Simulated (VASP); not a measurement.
Method: PBE GGA, VASP's PBE PAW potentials (set 64) (plane waves; VASP).

VASP ran on this input.

### POSCAR
```
Si
1
    0.0000000000     2.7512340000     2.7512340000
    2.7512340000     0.0000000000     2.7512340000
    2.7512340000     2.7512340000     0.0000000000
Si
2
Direct
  0.0000000000   0.0000000000   0.0000000000
  0.2500000000   0.2500000000   0.2500000000
```

**KPOINTS**
```
Automatic mesh
0
Gamma
4 4 4
0 0 0
```

### INCAR
```
SYSTEM  =  Si
PREC  =  Normal; ENCUT  =  350; LREAL  =  .FALSE.
LASPH  =  .TRUE.; NBANDS  =  636
EDIFF  =  1E-8; NELM  =  1; ALGO  =  Exact
ISMEAR  =  0; SIGMA  =  0.01
GGA  =  PE
LWAVE  =  .TRUE.; LCHARG  =  .FALSE.
LOPTICS  =  .TRUE.
```

POTCAR, in this order: Si_GW (PBE.64 set). Program: vasp_std. Read from the step before: WAVECAR.

Output

### OSZICAR
```
       N       E                     dE             d eps       ncg     rms          rms(c)
DIA:   1    -0.106583869201E+02   -0.10658E+02    0.00000E+00     0   0.000E+00
   1 F= -.10658387E+02 E0= -.10658387E+02  d E =0.000000E+00
 imaginary and real dielectric function
```

File OUTCAR:
```


 plasma frequency squared (from intraband transitions) (eV^2)
  --------------------------------------------------------------------------------------
       0.000       0.000       0.000
       0.000       0.000       0.000
       0.000       0.000       0.000

 plasma frequency squared (from interband transitions, int dw w eps(2)(w)) (eV^2)
  --------------------------------------------------------------------------------------
     339.617       0.000      -0.000      -0.000       0.000       0.000
      -0.000       0.000     339.617       0.000      -0.000      -0.000
       0.000      -0.000      -0.000       0.000     339.617       0.000
```
(Selected blocks of OUTCAR.)

OUTCAR:
```
 val. band max:        5.1284015093   @ k =   0.0000   0.0000   0.0000

 cond. band min:       5.8981056251   @ k =   0.5000   0.5000   0.0000



 k-point     1 :       0.0000    0.0000    0.0000
  band No.  band energies     occupation
      1      -6.5750      2.00000
      2       5.1284      2.00000
      3       5.1284      2.00000
      4       5.1284      2.00000
      5       7.6569      0.00000
      6       7.6569      0.00000
      7       7.6569      0.00000
      8       8.0438      0.00000
      9      12.8147      0.00000
     10      12.8147      0.00000
     11      12.9316      0.00000
     12      16.2287      0.00000
     13      16.2287      0.00000
     14      16.2287      0.00000
     15      20.2920      0.00000
     16      27.7503      0.00000
     17      27.7503      0.00000
     18      27.7503      0.00000
     19      28.8109      0.00000
     20      28.8109      0.00000
     21      30.1195      0.00000
     22      30.1195      0.00000
     23      30.1195      0.00000
     24      33.7960      0.00000
     25      33.7960      0.00000
     26      33.7960      0.00000
     27      39.0942      0.00000
     28      39.0943      0.00000
     29      39.0943      0.00000
     30      42.4808      0.00000
     31      42.7481      0.00000
     32      42.7481      0.00000
     33      44.7807      0.00000
     34      44.7807      0.00000
     35      46.2896      0.00000
     36      46.2896      0.00000
     37      46.2896      0.00000
     38      48.1275      0.00000
     39      48.1275      0.00000
     40      48.1275      0.00000
     41      48.6243      0.00000
     42      49.1652      0.00000
     43      49.1652      0.00000
     44      49.1652      0.00000
     45      49.1875      0.00000
     46      49.1875      0.00000
     47      49.1875      0.00000
     48      50.5510      0.00000
     49      50.5511      0.00000
     50      50.5511      0.00000
     51      54.4028      0.00000
     52      55.4736      0.00000
...
```

This step starts from the orbitals of the step before and diagonalises the Hamiltonian once, to get many empty bands. It runs no self-consistency loop of its own, so the energy it prints matches the self-consistent total energy only if the step before was well converged.

The compound is Si in the diamond structure. This cell is one point of a volume scan, at 1.04 of the reference volume. The k-mesh is coarse (spacing up to 0.49 per Å, 2π included), so the numbers may not be converged in it.
